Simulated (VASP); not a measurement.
These are LDA (Ceperley-Alder, Perdew-Zunger), VASP's LDA PAW potentials (set 64) (plane waves; VASP) values and carry that method's errors.

A VASP calculation is set up with these files.

**KPOINTS**
```
K-points
0
Gamma
10 10 7
0 0 0
```

### POSCAR
```
PtTe2
1
    2.0134476443    -3.4873932422    -0.0000000000
    2.0134476443     3.4873932422     0.0000000000
   -0.0000000000    -0.0000000000     5.0648016622
Te Pt
2 1
Direct
  0.3333330000   0.6666670000   0.2640619261
  0.6666670000   0.3333330000   0.7359380739
  1.0000000000   0.0000000000   1.0000000000
```

INCAR:
```
SYSTEM = PtTe2
PREC = Accurate; ENCUT = 520; LREAL = .FALSE.
LASPH = .TRUE.
EDIFF = 1E-7; NELM = 100; ALGO = Normal
LMAXMIX = 6
ISMEAR = -5
ISIF = 2
LWAVE = .FALSE.; LCHARG = .TRUE.; LORBIT = 11
NEDOS = 601
LEFG = .TRUE.
```

POTCAR, in this order: Te Pt (LDA.64 set). Program: vasp_std.

Problem. What will the output report for the number of irreducible k-points (NKPTS), largest plane-wave count, number of space-group operations, FFT grid (NGX, NGY, NGZ)?

Solution. 
```yaml
number of irreducible k-points (NKPTS): 80
largest_plane_wave_count: 1935
number_of_space_group_operations: 12
FFT grid (NGX, NGY, NGZ): 30 × 30 × 40
```

The compound is PtTe2 in the 1T layered structure. It was relaxed first.
